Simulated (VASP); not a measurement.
Data:

```yaml
crystal:
  lattice:
    - [3.78690, 0.00000, 0.00000]
    - [0.00000, 3.78690, 0.00000]
    - [0.00000, 0.00000, 3.78690]
  atoms:
    - { symbol: Cu, position: [0.00000, 0.50000, 0.50000] }
    - { symbol: Cu, position: [0.50000, 0.00000, 0.50000] }
    - { symbol: Cu, position: [0.50000, 0.50000, 0.00000] }
    - { symbol: Au, position: [0.00000, 0.00000, 0.00000] }
```

Computed with optB86b-vdW, VASP's PBE PAW potentials (set 64) (plane waves; VASP 6.6.1). Run with 520 eV cut-off, 8×8×8 Γ-centred mesh, first-order Methfessel-Paxton smearing of 0.10 eV, potentials Cu Au.

Q: Give the stress tensor in GPa (positive for a compressed cell).

A: 
```
-3.78   0.00   0.00
 0.00  -3.78   0.00
 0.00   0.00  -3.78
```
The pressure is its mean diagonal, -3.78 GPa.

The compound is Cu3Au in the L1_2 structure. This cell is one point of a volume scan, at 1.03 of the reference volume.
